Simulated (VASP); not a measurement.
A 63-atom supercell of GaP (zinc blende) holds P vacancy in charge state -1. It is relaxed twice, with the total moment held at 0 and at 2 μB. Calculation: PBE GGA, VASP's PBE PAW potentials (set 64) (plane waves; VASP). Numerical set-up: PREC = Normal, LREAL = Auto, ISYM = 0, NELECT = 252.0, EDIFF = 1E-5, 400 eV cut-off, 1×1×1 Γ-centred mesh, Gaussian smearing of 0.050 eV, potentials Ga P.

The cell is charged, with a uniform compensating background. The supercell is sampled at Γ alone, which is coarse: total energies, pressure and levels can be off, energies of defects by several tenths of an eV.

Task: Which spin state lies lower, and by how much?

Result: The state with 0 μB lies lower, by 0.41 eV.

The cell is a supercell with a defect, built from GaP (zinc blende).
